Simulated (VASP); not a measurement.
OSZICAR of a VASP run on AuCu₃:

OSZICAR:
```
       N       E                     dE             d eps       ncg     rms          rms(c)
DAV:   1    -0.695095732943E+02   -0.69510E+02   -0.67568E-04  2484   0.102E+00    0.107E-01
DAV:   2    -0.695099919778E+02   -0.41868E-03   -0.35210E-03  2452   0.241E+00    0.186E-01
DAV:   3    -0.695092172872E+02    0.77469E-03   -0.13552E-03  2220   0.147E+00    0.879E-03
DAV:   4    -0.695092256683E+02   -0.83810E-05   -0.75678E-05  2676   0.645E-02    0.655E-03
DAV:   5    -0.695092258416E+02   -0.17332E-06   -0.58757E-06  1848   0.285E-02
   1 F= -.69509226E+02 E0= -.69508145E+02  d E =-.324189E-02
```

Problem. Which electronic solver shows in the log?

Solution. It is blocked Davidson (ALGO = Normal, or the opening steps of other solvers). The INCAR had ALGO = Normal.

Problem. Can the final energy be trusted as converged?

Solution. The calculation finished and met its thresholds. It stopped with EDIFF = 1E-6, NELM = 100 (PBE GGA, plane waves, VASP's PBE PAW potentials (set 64)).

The cell is a thin slab with vacuum, built from Cu3Au (L1_2): (111) face.
